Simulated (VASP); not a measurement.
# Driving VASP from ASE on AlN

Aim: repeat a VASP run on AlN through ASE, from several structure formats, and find the equilibrium volume by several routes. All runs use r2SCAN. The start is a computed cell from the Materials Project.

Program: VASP 6.6.1. Level of theory: r2SCAN; plane waves and PAW (Al, N). Results are calculated unless marked as measured.

### 1. The structure

The structure is cubic, space group F-43m (No. 216). Conventional cell: a = 4.368 Å, b = 4.368 Å, c = 4.368 Å, α = 90.00°, β = 90.00°, γ = 90.00°. Nearest to Al lie 4 N at 1.89 Å. Nearest to N lie 4 Al at 1.89 Å. Farther neighbours and most contacts between anions are not listed.

Coordinates:

```cif
data_structure
_symmetry_space_group_name_H-M 'P 1'
_symmetry_Int_Tables_number 1
_cell_length_a 3.0886
_cell_length_b 3.0886
_cell_length_c 3.0886
_cell_angle_alpha 60.000
_cell_angle_beta 60.000
_cell_angle_gamma 60.000
_cell_volume 20.83
loop_
_atom_site_label
_atom_site_type_symbol
_atom_site_fract_x
_atom_site_fract_y
_atom_site_fract_z
_atom_site_occupancy
Al1 Al 0.00000 0.00000 0.00000 1
N2 N 0.75000 0.75000 0.75000 1
```

### 2. Reference run

A single point writes out density, ELF and potential. r2SCAN adds the kinetic-energy density, costs more than a GGA and is run with LASPH.

INCAR reads:

```
SYSTEM = AlN
PREC = Accurate
ENCUT = 520
EDIFF = 1E-06
NELM = 100
ISMEAR = -1
SIGMA = 0.05
LREAL = .FALSE.
ALGO = Normal
METAGGA = R2SCAN
LASPH = .TRUE.
NBANDS = 10
LORBIT = 11
LWAVE = .FALSE.
LCHARG = .TRUE.
ISIF = 2
LELF = .TRUE.
LVHAR = .TRUE.
```

POSCAR reads:

```
AlN
1.0
    0.0000000000      2.1839935596      2.1839935596
    2.1839935596      0.0000000000      2.1839935596
    2.1839935596      2.1839935596      0.0000000000
Al N
1 1
Direct
    0.0000000000      0.0000000000      0.0000000000
    0.7500000000      0.7500000000      0.7500000000
```

KPOINTS reads:

```
Automatic mesh
0
Gamma
9 9 9
0 0 0
```

The projector-augmented-wave data sets are Al and N (PBE family, release 64).

Launch:

```console
mpirun -np 2 vasp_std
```

The program printed:

```text
[banner, memory and clock lines left out]
running    2 mpi-ranks, on    1 nodes
 distrk:  each k-point on    2 cores,    1 groups
 distr:  one band on    1 cores,    2 groups

 POSCAR found type information on POSCAR AlN
 POSCAR found :  2 types and       2 ions
|                                                                             |
|               ----> ADVICE to this user running VASP <----                  |
|                                                                             |
|     You enforced a specific xc type in the INCAR file but a different       |
|     [... a line on the potential file left out ...]
|     I HOPE YOU KNOW WHAT YOU ARE DOING!                                     |
|                                                                             |

 LDA part: xc-table for (None), standard interpolation
 POSCAR, INCAR and KPOINTS ok, starting setup
 FFT: planning ... GRIDC
 FFT: planning ... GRID_SOFT
 FFT: planning ... GRID
 WAVECAR not read
 entering main loop
       N       E                     dE             d eps       ncg     rms          rms(c)
DAV:   1     0.627722855156E+01    0.62772E+01   -0.40047E+03   708   0.679E+02
DAV:   2    -0.225880724552E+02   -0.28865E+02   -0.27806E+02   866   0.148E+02
DAV:   3    -0.235105316441E+02   -0.92246E+00   -0.92144E+00   834   0.261E+01
DAV:   4    -0.235151725840E+02   -0.46409E-02   -0.46407E-02   782   0.203E+00
DAV:   5    -0.235152304898E+02   -0.57906E-04   -0.57906E-04   804   0.219E-01    0.888E+00
DAV:   6    -0.190472752707E+02    0.44680E+01   -0.91016E+00   766   0.163E+01    0.361E+00
DAV:   7    -0.191587517035E+02   -0.11148E+00   -0.41706E-01   766   0.480E+00    0.239E+00
DAV:   8    -0.191808326767E+02   -0.22081E-01   -0.41124E-02   718   0.199E+00    0.628E-01
DAV:   9    -0.191795526736E+02    0.12800E-02   -0.54142E-03   796   0.498E-01    0.155E-01
DAV:  10    -0.191797272210E+02   -0.17455E-03   -0.44065E-04   740   0.158E-01    0.276E-02
DAV:  11    -0.191797211168E+02    0.61042E-05   -0.38185E-05   786   0.397E-02    0.137E-02
DAV:  12    -0.191797187794E+02    0.23374E-05   -0.49762E-06   718   0.170E-02    0.274E-03
DAV:  13    -0.191797192980E+02   -0.51867E-06   -0.23451E-07   384   0.390E-03
   1 F= -.19179719E+02 E0= -.19179719E+02  d E =-.805520E-10
```

The job ended after 19 s (2 MPI ranks of AMD EPYC 7R43, shared host; peak memory 0.18 GiB; 37 s of CPU time).

The logs omit lines about the potential files and the build; timing stands in the text.

OUTCAR, selected parts (step 2):

```text
ion  position               nearest neighbor table
   1  0.000  0.000  0.000-   2 1.89   2 1.89   2 1.89   2 1.89
   2  0.750  0.750  0.750-   1 1.89   1 1.89   1 1.89   1 1.89

  LATTYP: Found a face centered cubic cell.
 ALAT       =     4.3679871192

 Subroutine GETGRP returns: Found 24 space group operations
 (whereof 24 operations were pure point group operations)

The static configuration has the point symmetry T_d .

 Found     35 irreducible k-points:

   k-points           NKPTS =     35   k-points in BZ     NKDIM =     35   number of bands    NBANDS=     10

   dimension x,y,z NGX =    24 NGY =   24 NGZ =   24
   dimension x,y,z NGXF=    48 NGYF=   48 NGZF=   48

   ENCUT  =  520.0 eV  38.22 Ry    6.18 a.u.   5.74  5.74  5.74*2*pi/ulx,y,z

   NELECT =       8.0000    total number of electrons

 k-points in reciprocal lattice and weights: Automatic mesh
   0.00000000  0.00000000  0.00000000       0.001
   0.11111111  0.00000000  0.00000000       0.011
   0.22222222  0.00000000  0.00000000       0.011
   0.33333333  0.00000000  0.00000000       0.011
   0.44444444  0.00000000  0.00000000       0.011
   0.11111111  0.11111111  0.00000000       0.008
   0.22222222  0.11111111  0.00000000       0.033
   0.33333333  0.11111111  0.00000000       0.033
   0.44444444  0.11111111  0.00000000       0.033
[...]
-0.33333333  0.44444444  0.11111111       0.033
  -0.33333333  0.44444444  0.22222222       0.033

 average (electrostatic) potential at core
       1 -74.5224       2 -62.7681

 E-fermi :   6.7032

 k-point     1 :       0.0000    0.0000    0.0000
  band No.  band energies     occupation
      1     -10.0486      2.00000
      2       5.6930      2.00000
      3       5.6930      2.00000
      4       5.6930      2.00000
      5      10.5855      0.00000
      6      19.2144      0.00000
      7      19.2144      0.00000
      8      19.2144      0.00000
      9      24.2274      0.00000
    ...

 k-point     2 :       0.1111    0.0000    0.0000
  band No.  band energies     occupation
      1      -9.8681      2.00000
      2       4.7327      2.00000
      3       5.6295      2.00000
      4       5.6295      2.00000
      5      11.3699      0.00000
      6      18.7575      0.00000
      7      19.3745      0.00000
      8      19.3745      0.00000
      9      22.8640      0.00000
    ...

 k-point     3 :       0.2222    0.0000    0.0000
  band No.  band energies     occupation
      1      -9.3643      2.00000
      2       2.8846      2.00000
      3       5.4773      2.00000
      4       5.4773      2.00000
      5      12.6463      0.00000
      6      17.8633      0.00000
      7      19.1114      0.00000
      8      19.1114      0.00000
      9      22.6505      0.00000
    ...

  Total       -0.0166553     -0.0166553     -0.0166553      0.0000000     -0.0000000      0.0000000
  in kB       -1.2807913     -1.2807913     -1.2807913      0.0000000     -0.0000000      0.0000000
  external PRESSURE =      -1.2807913 kB  Pullay stress =       0.0000000 kB

  energy-cutoff  :      520.00
  volume of cell :       20.83
      direct lattice vectors                 reciprocal lattice vectors
     0.000000000  2.183993560  2.183993560    -0.228938404  0.228938404  0.228938404
     2.183993560  0.000000000  2.183993560     0.228938404 -0.228938404  0.228938404
     2.183993560  2.183993560  0.000000000     0.228938404  0.228938404 -0.228938404

 POSITION                                       TOTAL-FORCE (eV/Angst)
 -----------------------------------------------------------------------------------
      0.00000      0.00000      0.00000         0.000000      0.000000      0.000000
      3.27599      3.27599      3.27599        -0.000000     -0.000000     -0.000000
 -----------------------------------------------------------------------------------
    total drift:                                0.000000      0.000000      0.000001

  FREE ENERGIE OF THE ION-ELECTRON SYSTEM (eV)
  ---------------------------------------------------
  free  energy   TOTEN  =       -19.1797192980 eV

  energy  without entropy=      -19.1797192980  energy(sigma->0) =      -19.17971930

 total charge
# of ion       s       p       d       tot
------------------------------------------
    1        0.369   0.454   0.000   0.823
    2        1.231   2.668   0.000   3.899
--------------------------------------------------
tot          1.600   3.122   0.000   4.722

[... 3 further parts left out ...]
```

The gap is read on the k-mesh alone, so it is an upper bound where the band edges lie off the mesh. The PAW data sets were made with PBE, which is usual practice but a small mismatch for other functionals.

This step gave:

```yaml
scf_cycles: 13
electrons: 8
bands: 10
irreducible_k_points: 35
symmetry_operations: 24
free_energy_toten: -19.18 eV
fermi_energy: 6.703 eV
pressure: -0.1281 GPa
metallic: no
valence_top_at_k: 0, 0, 0
conduction_bottom_at_k: 0.4444, 0.4444, 0
least_direct_gap_at_k: 0, 0, 0
gap_on_the_k_mesh: 4.123 eV
least_direct_gap_on_the_k_mesh: 4.893 eV
```

Valence density in the ac plane of a cell with a along [110], b along [-110] and c along [001] of the cube at fractional y = 0.000, with atoms of Al and N within 0.2 Å of it. It is the smooth field of the valence electrons, not physical close to the nuclei.

Ten even steps from '0' (0.0 e/Å³) to '9' (3.7 e/Å³), each cell a mean:
```
00000000000000000
00000000000000000
00000000000000000
00000000000000000
00000000000000000
00000000000000000
00012100000121100
00146410000366200
00379720001599510
01379621001488410
00134310001243210
00011100000011000
```
Columns run along a (6.2 Å), rows up along c (4.4 Å), edges of the conventional cell, whose origin can differ from the input's. Atoms in or near the plane, at fractional coordinates: Al at (0.50, 0.00), Al at (0.00, 0.00), N at (0.75, 0.25), N at (0.25, 0.25).

Electrostatic potential energy in the ac plane of a cell with a along [110], b along [-110] and c along [001] of the cube at fractional y = 0.000, with atoms of Al and N within 0.2 Å of it. With pseudopotentials it is smooth inside the atoms' cores, unlike the true potential.

Ten even steps from '0' (-78 eV) to '9' (4 eV), each cell a mean:
```
03799973016899851
57899987568999985
89999999889999998
99999999999999999
99999999999999999
99999999999999999
99999999999999999
99965799999855899
99844489999644699
78844588788644788
25887885237877873
02799972005899850
```
Columns run along a (6.2 Å; values clipped at the 3rd and 97th percentile), rows up along c (4.4 Å), edges of the conventional cell, whose origin can differ from the input's. Atoms in or near the plane, at fractional coordinates: Al at (0.50, 0.00), Al at (0.00, 0.00), N at (0.75, 0.25), N at (0.25, 0.25).

ELF in the ac plane of a cell with a along [110], b along [-110] and c along [001] of the cube at fractional y = 0.000, with atoms of Al and N within 0.2 Å of it. It is the smooth field of the valence electrons, not physical close to the nuclei.

Ten even steps from '_' (0.01) to '@' (0.86), each cell a mean:
```
____..--==--..________--====::____
____..........______............__
......______..........________....
....__________......____________..
______..::..____________....______
____::++**++::______..--****--..__
__::++%%@@%%++..____--##@@@@##--__
..==%%%%%%%%%%==__::**%%%%%%%%**::
::**@@##--##@@**..==%%%%====@@%%--
::##@@%%++%%@@##::==@@@@****@@@@==
__**@@@@@@@@@@**__--%%@@@@@@@@%%--
__::**%%%%%%**::____==%%%%%%%%==__
```
Columns run along a (6.2 Å), rows up along c (4.4 Å), edges of the conventional cell, whose origin can differ from the input's. Atoms in or near the plane, at fractional coordinates: Al at (0.50, 0.00), Al at (0.00, 0.00), N at (0.75, 0.25), N at (0.25, 0.25).

The pressure is -0.13 GPa and the largest force 0.000 eV/Å.

### 3. Self-consistent run (r2SCAN, through ASE)

The single point through ASE, with the structure read from an extended xyz file.

run.py reads:

```python
import numpy as np
from ase.calculators.vasp import Vasp
from ase.io import read
from ase.dft.bandgap import bandgap

atoms = read('AlN.xyz')

calc = Vasp(
    xc='r2scan',
    pp='PBE',
    prec='Accurate',
    encut=520,
    ediff=1e-06,
    nelm=100,
    ismear=-1,
    sigma=0.05,
    lreal=False,
    algo='Normal',
    lasph=True,
    nbands=10,
    lorbit=11,
    lwave=False,
    lcharg=False,
    kpar=2,
    isif=2,
    pp_version='64',
    setups={'Al': '', 'N': ''},
    kpts=(9, 9, 9),
    gamma=True,
    txt='vasp.out',
)
atoms.calc = calc

print("energy (eV):", round(atoms.get_potential_energy(), 6))
print("Fermi level (eV):", round(calc.get_fermi_level(), 4))
print("forces (eV/A):")
print(np.round(atoms.get_forces(), 4))
print("stress (GPa, Voigt, tension positive):", np.round(atoms.get_stress() * 160.21766, 3))
gap, p1, p2 = bandgap(calc, direct=False)
print("gap on the mesh (eV):", round(gap, 4))
```

AlN.xyz reads:

```xyz
2
Lattice="0.0000000000 2.1839935596 2.1839935596 2.1839935596 0.0000000000 2.1839935596 2.1839935596 2.1839935596 0.0000000000" Properties=species:S:1:pos:R:3 pbc="T T T"
Al     0.0000000000      0.0000000000      0.0000000000
N      3.2759903394      3.2759903394      3.2759903394
```

Launch:

```console
export ASE_VASP_COMMAND="mpirun -np 2 vasp_std"
python run.py
```

The program printed:

```text
energy (eV): -19.179719
Fermi level (eV): 6.7032
forces (eV/A):
[[-0. -0. -0.]
 [ 0.  0.  0.]]
stress (GPa, Voigt, tension positive): [ 0.128  0.128  0.128  0.    -0.    -0.   ]
gap on the mesh (eV): 4.1233
```

It took 21 s on 2 MPI ranks; peak memory 0.21 GiB.

The INCAR that ASE wrote:

```
ENCUT = 520.000000
SIGMA = 0.050000
EDIFF = 1.00e-06
ALGO = Normal
METAGGA = R2SCAN
PREC = Accurate
ISIF = 2
ISMEAR = -1
KPAR = 2
LORBIT = 11
NBANDS = 10
NELM = 100
LASPH = .TRUE.
LCHARG = .FALSE.
LWAVE = .FALSE.
LREAL = .FALSE.
```

ASE turned this into the KPOINTS:

```
KPOINTS created by Atomic Simulation Environment
0
Gamma
9 9 9
0 0 0
```

VASP's own log, vasp.out:

```text
[banner, memory and clock lines left out]
running    2 mpi-ranks, on    1 nodes
 distrk:  each k-point on    1 cores,    2 groups
 distr:  one band on    1 cores,    1 groups

 POSCAR found type information on POSCAR AlN
 POSCAR found :  2 types and       2 ions
 [... a notice as in an earlier step ...]

 LDA part: xc-table for (None), standard interpolation
 POSCAR, INCAR and KPOINTS ok, starting setup
 FFT: planning ... GRIDC
 FFT: planning ... GRID_SOFT
 FFT: planning ... GRID
 WAVECAR not read
 entering main loop
       N       E                     dE             d eps       ncg     rms          rms(c)
DAV:   1     0.627722855174E+01    0.62772E+01   -0.40047E+03   708   0.679E+02
DAV:   2    -0.225880724553E+02   -0.28865E+02   -0.27806E+02   866   0.148E+02
[... 8 cycles as in an earlier step ...]
DAV:  11    -0.191797211167E+02    0.61042E-05   -0.38185E-05   786   0.397E-02    0.137E-02
DAV:  12    -0.191797187793E+02    0.23374E-05   -0.49762E-06   718   0.170E-02    0.274E-03
DAV:  13    -0.191797192981E+02   -0.51873E-06   -0.23451E-07   384   0.390E-03
   1 F= -.19179719E+02 E0= -.19179719E+02  d E =-.805520E-10
```

From OUTCAR (step 3):

```text
The static configuration has the point symmetry T_d .

 Found     35 irreducible k-points:

   NELECT =       8.0000    total number of electrons

 E-fermi :   6.7032

  Total       -0.0166553     -0.0166553     -0.0166553      0.0000000     -0.0000000      0.0000000
  in kB       -1.2807912     -1.2807912     -1.2807912      0.0000000     -0.0000000      0.0000000
  external PRESSURE =      -1.2807912 kB  Pullay stress =       0.0000000 kB

 POSITION                                       TOTAL-FORCE (eV/Angst)
 -----------------------------------------------------------------------------------
      0.00000      0.00000      0.00000        -0.000000     -0.000000     -0.000000
      3.27599      3.27599      3.27599         0.000000      0.000000      0.000000
 -----------------------------------------------------------------------------------
    total drift:                                0.000000      0.000000      0.000001

  FREE ENERGIE OF THE ION-ELECTRON SYSTEM (eV)
  ---------------------------------------------------
  free  energy   TOTEN  =       -19.1797192981 eV

[... 16 parts as in an earlier step ...]

[... 1 further part left out ...]
```

The energy equals that of the run typed by hand within 0.01 meV an atom.

(Part 1 of 3 ends here.)

[Lines on the potential files, build, host, timing and source positions are cut from VASP's logs without a mark.]

[Logs are printed without paths, hosts, clocks, repeated set-up lines and the standing remarks that a program may print on its own settings, such as how far it seeks lower states.]

[Hosts, paths, dates, database ids (printed as entryN), source tags and the programs' standing remarks are cut or masked in the printed files.]

[A measured line is paired with the nearest computed mode of its activity, which favours agreement.]

[In band tables of VASP the shares of atoms and orbitals are scaled to a sum of 1 inside the atoms' spheres.]
